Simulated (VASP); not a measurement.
Level of theory: PBEsol GGA, VASP's PBE PAW potentials (set 64) (plane waves; VASP 6.6.1).

VASP input:

### POSCAR
```
ZrRh
1
    3.2492969301    -0.0000000000     0.0000000000
   -0.0000000000     3.2492969301     0.0000000000
    0.0000000000    -0.0000000000     3.2492969301
Zr Rh
1 1
Direct
  0.5000000000   0.5000000000   0.5000000000
  0.0000000000   0.0000000000   0.0000000000
```

**KPOINTS**
```
Regular mesh
0
G
  13 13 13
```

### INCAR
```
SYSTEM = ZrRh
PREC = Accurate
ENCUT = 400
EDIFF = 1E-7
NELM = 100
ALGO = Normal
LREAL = .FALSE.
LASPH = .TRUE.
ISMEAR = -5
GGA = PS
LMAXMIX = 4
LWAVE = .FALSE.
LCHARG = .TRUE.
LORBIT = 11
NEDOS = 601
ISIF = 2
```

POTCAR, in this order: Zr_sv Rh_pv (PBE.64 set). Program: vasp_std.

Q: Predict the energy per atom (σ→0), band gap (on the k-mesh).

A: 
| Property | Value |
|---|---|
| energy per atom (σ→0) | -9.358 eV/atom |
| band gap (on the k-mesh) | none (metal, semimetal or under 0.01 eV) |

### OSZICAR
```
...
DAV:   7    -0.187187937195E+02    0.14095E+00   -0.78933E-01  3833   0.774E+00    0.105E+00
DAV:   8    -0.187180962006E+02    0.69752E-03   -0.98242E-02  4094   0.211E+00    0.895E-01
DAV:   9    -0.187172692173E+02    0.82698E-03   -0.41957E-02  3090   0.164E+00    0.263E-01
DAV:  10    -0.187165416841E+02    0.72753E-03   -0.32996E-03  2994   0.493E-01    0.256E-02
DAV:  11    -0.187165388800E+02    0.28042E-05   -0.10377E-04  3980   0.784E-02    0.200E-02
DAV:  12    -0.187165392150E+02   -0.33506E-06   -0.11402E-05  3143   0.315E-02    0.237E-03
DAV:  13    -0.187165391947E+02    0.20364E-07   -0.62661E-07  3772   0.552E-03
   1 F= -.18716539E+02 E0= -.18716539E+02  d E =0.000000E+00
```

The structure comes from a computed database's ZrRh entry (Pm-3m); how it stands against other phases isn't given here. It was relaxed first. The electron count is odd and the run is not spin-polarised, which forces a metal.
